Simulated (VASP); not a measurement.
These are revPBE GGA, VASP's PBE PAW potentials (set 64) (plane waves; VASP) values and carry that method's errors.

The input files of a VASP run:

KPOINTS:
```
Automatic mesh
0
Gamma
9 9 9
0 0 0
```

**POSCAR**
```
GaN
1
   -0.0000000000     2.2864585758     2.2864585758
    2.2864585758     0.0000000000     2.2864585758
    2.2864585758     2.2864585758     0.0000000000
Ga N
1 1
Direct
  0.0000000000   0.0000000000   0.0000000000
  0.2500000000   0.2500000000   0.2500000000
```

### INCAR
```
SYSTEM = GaN
SIGMA = 0.05
EDIFFG = -0.01   # ionic stop
GGA = RE   # revPBE
ISIF = 3   # ions, shape and volume
IBRION = 2
PREC = Accurate
LASPH = .TRUE.
LWAVE = .FALSE.
ALGO = Normal
LREAL = .FALSE.   # projection in real space or not
NSW = 60   # most ionic steps
NELM = 100   # most electronic steps
LMAXMIX = 4   # l cut-off of mixed one-centre charges
LCHARG = .FALSE.
ENCUT = 520
EDIFF = 1E-6   # SCF stop (eV)
ISMEAR = 0
```

POTCAR, in this order: Ga_d N (PBE.64 set). Program: vasp_std.

Output of the run:

File OUTCAR:
```
 ion  position               nearest neighbor table
   1  0.000  0.000  0.000-   2 1.98   2 1.98   2 1.98   2 1.98
   2  0.250  0.250  0.250-   1 1.98   1 1.98   1 1.98   1 1.98
  LATTYP: Found a face centered cubic cell.
 ALAT       =     4.5729171516
 Subroutine PRICEL returns:
 Original cell was already a primitive cell.
 Subroutine GETGRP returns: Found 24 space group operations
The static configuration has the point symmetry T_d .
The dynamic configuration has the point symmetry T_d .
 Subroutine INISYM returns: Found 24 space group operations
 Subroutine IBZKPT returns following result:
 Found     35 irreducible k-points:

 Following reciprocal coordinates:
            Coordinates               Weight
  0.000000  0.000000  0.000000      1.000000
  0.111111  0.000000  0.000000      8.000000
  0.222222  0.000000  0.000000      8.000000
  0.333333  0.000000  0.000000      8.000000
  0.444444  0.000000  0.000000      8.000000
  0.111111  0.111111  0.000000      6.000000
  0.222222  0.111111  0.000000     24.000000
  0.333333  0.111111  0.000000     24.000000
  0.444444  0.111111  0.000000     24.000000
 -0.444444  0.111111  0.000000     24.000000
 -0.333333  0.111111  0.000000     24.000000
 -0.222222  0.111111  0.000000     24.000000
 -0.111111  0.111111  0.000000     12.000000
  0.222222  0.222222  0.000000      6.000000
  0.333333  0.222222  0.000000     24.000000
  0.444444  0.222222  0.000000     24.000000
 -0.444444  0.222222  0.000000     24.000000
 -0.333333  0.222222  0.000000     24.000000
 -0.222222  0.222222  0.000000     12.000000
  0.333333  0.333333  0.000000      6.000000
  0.444444  0.333333  0.000000     24.000000
 -0.444444  0.333333  0.000000     24.000000
 -0.333333  0.333333  0.000000     12.000000
  0.444444  0.444444  0.000000      6.000000
 -0.444444  0.444444  0.000000     12.000000
  0.333333  0.222222  0.111111     24.000000
  0.444444  0.222222  0.111111     48.000000
 -0.444444  0.222222  0.111111     48.000000
  0.444444  0.333333  0.111111     24.000000
 -0.444444  0.333333  0.111111     48.000000
 -0.333333  0.333333  0.111111     48.000000
 -0.222222  0.333333  0.111111     24.000000
 -0.444444  0.444444  0.111111     24.000000
 -0.333333  0.444444  0.111111     24.000000
 -0.333333  0.444444  0.222222     24.000000
   k-points           NKPTS =     35   k-points in BZ     NKDIM =     35   number of bands    NBANDS=     13
   number of dos      NEDOS =    301   number of ions     NIONS =      2
   total plane-waves  NPLWV =  13824
   dimension x,y,z NGX =    24 NGY =   24 NGZ =   24
   dimension x,y,z NGXF=    48 NGYF=   48 NGZF=   48
   ions per type =               1   1
   PREC   = accura    normal or accurate (medium, high low for compatibility)
   ISTART =      0    job   : 0-new  1-cont  2-samecut
   ICHARG =      2    charge: 1-file 2-atom 10-const
   ISPIN  =      1    spin polarized calculation?
   LNONCOLLINEAR =      F non collinear calculations
   LSORBIT =      F    spin-orbit coupling
   INIWAV =      1    electr: 0-lowe 1-rand  2-diag
   ENCUT  =  520.0 eV  38.22 Ry    6.18 a.u.   6.01  6.01  6.01*2*pi/ulx,y,z
   NELM   =    100;   NELMIN=  2; NELMDL= -5     # of ELM steps
   EDIFF  = 0.1E-05   stopping-criterion for ELM
   LREAL  =      F    real-space projection
   NLSPLINE    = F    spline interpolate recip. space projectors
   LMAXMIX     =    4 max onsite mixed and CHGCAR
   VOSKOWN=      0    Vosko Wilk Nusair interpolation
   EDIFFG = -.1E-01   stopping-criterion for IOM
   NSW    =     60    number of steps for IOM
   NBLOCK =      1;   KBLOCK =     60    inner block; outer block
   IBRION =      2    ionic relax: 0-MD 1-quasi-New 2-CG
...
```

OSZICAR:
```
       N       E                     dE             d eps       ncg     rms          rms(c)
DAV:   1     0.875762160281E+02    0.87576E+02   -0.98668E+03   958   0.249E+03
DAV:   2    -0.650744419922E+01   -0.94084E+02   -0.89278E+02  1040   0.354E+02
DAV:   3    -0.132547196446E+02   -0.67473E+01   -0.67073E+01  1025   0.865E+01
DAV:   4    -0.133643871445E+02   -0.10967E+00   -0.10956E+00  1104   0.118E+01
DAV:   5    -0.133660753244E+02   -0.16882E-02   -0.16882E-02   980   0.130E+00    0.756E+00
DAV:   6    -0.114532688310E+02    0.19128E+01   -0.58857E+00  1395   0.465E+01    0.270E+00
DAV:   7    -0.114658345329E+02   -0.12566E-01   -0.33349E-01   915   0.802E+00    0.178E+00
DAV:   8    -0.114669386494E+02   -0.11041E-02   -0.71805E-02  1031   0.431E+00    0.832E-01
DAV:   9    -0.114614645005E+02    0.54741E-02   -0.20812E-02  1369   0.358E+00    0.212E-01
DAV:  10    -0.114620261412E+02   -0.56164E-03   -0.19808E-03   991   0.717E-01    0.104E-01
DAV:  11    -0.114619235535E+02    0.10259E-03   -0.38818E-04  1330   0.386E-01    0.976E-03
DAV:  12    -0.114619354643E+02   -0.11911E-04   -0.47058E-05   980   0.860E-02    0.103E-02
DAV:  13    -0.114619351019E+02    0.36249E-06   -0.24741E-06  1007   0.151E-02
   1 F= -.11461935E+02 E0= -.11461935E+02  d E =-.114619E+02
```

### OUTCAR
```
------------------------ aborting loop because EDIFF is reached ----------------------------------------
  FORCE on cell =-STRESS in cart. coord.  units (eV):
  Direction    XX          YY          ZZ          XY          YZ          ZX
  --------------------------------------------------------------------------------------
  Total        0.0122881      0.0122881      0.0122881     -0.0000000      0.0000000     -0.0000000
  in kB        0.8235239      0.8235239      0.8235239     -0.0000000      0.0000000     -0.0000000
  external PRESSURE =       0.8235239 kB  Pullay stress =       0.0000000 kB
  volume of cell :       23.91
      direct lattice vectors                 reciprocal lattice vectors
     0.000000000  2.286458576  2.286458576    -0.218678792  0.218678792  0.218678792
     2.286458576  0.000000000  2.286458576     0.218678792 -0.218678792  0.218678792
     2.286458576  2.286458576  0.000000000     0.218678792  0.218678792 -0.218678792
  FREE ENERGIE OF THE ION-ELECTRON SYSTEM (eV)
  ---------------------------------------------------
  free  energy   TOTEN  =       -11.4619351019 eV

  energy  without entropy=      -11.4619351019  energy(sigma->0) =      -11.46193510

 reached required accuracy - stopping structural energy minimisation
```
(Selected blocks of OUTCAR.)

### OUTCAR
```
 val. band max:        4.9200900920   @ k =   0.0000   0.0000   0.0000

 cond. band min:       6.4028478940   @ k =   0.0000   0.0000   0.0000


 Fermi energy:         5.1294658074

 k-point     1 :       0.0000    0.0000    0.0000
  band No.  band energies     occupation
      1     -10.6823      2.00000
      2      -8.4998      2.00000
      3      -8.4998      2.00000
      4      -8.4998      2.00000
      5      -8.2222      2.00000
      6      -8.2222      2.00000
      7       4.9201      2.00000
      8       4.9201      2.00000
      9       4.9201      2.00000
     10       6.4028      0.00000
     11      15.0024      0.00000
     12      15.0025      0.00000
     13      15.0025      0.00000

 k-point     2 :       0.1111    0.0000    0.0000
  band No.  band energies     occupation
      1     -10.5618      2.00000
      2      -8.4853      2.00000
      3      -8.4853      2.00000
      4      -8.4460      2.00000
      5      -8.2233      2.00000
      6      -8.2233      2.00000
      7       3.6240      2.00000
      8       4.7978      2.00000
      9       4.7978      2.00000
     10       7.4245      0.00000
     11      14.4247      0.00000
     12      15.1887      0.00000
     13      15.1887      0.00000

 k-point     3 :       0.2222    0.0000    0.0000
  band No.  band energies     occupation
      1     -10.2817      2.00000
      2      -8.4539      2.00000
      3      -8.4539      2.00000
      4      -8.2204      2.00000
      5      -8.2204      2.00000
      6      -8.2177      2.00000
      7       1.6544      2.00000
      8       4.5095      2.00000
      9       4.5095      2.00000
     10       8.5565      0.00000
     11      13.6347      0.00000
     12      15.4421      0.00000
     13      15.4421      0.00000

 k-point     4 :       0.3333    0.0000    0.0000
  band No.  band energies     occupation
      1     -10.0382      2.00000
      2      -8.4307      2.00000
      3      -8.4307      2.00000
...
```

The compound is GaN in the zinc blende structure, a metastable form; wurtzite is the usual one. It was relaxed first. The start is the result of an earlier pass.
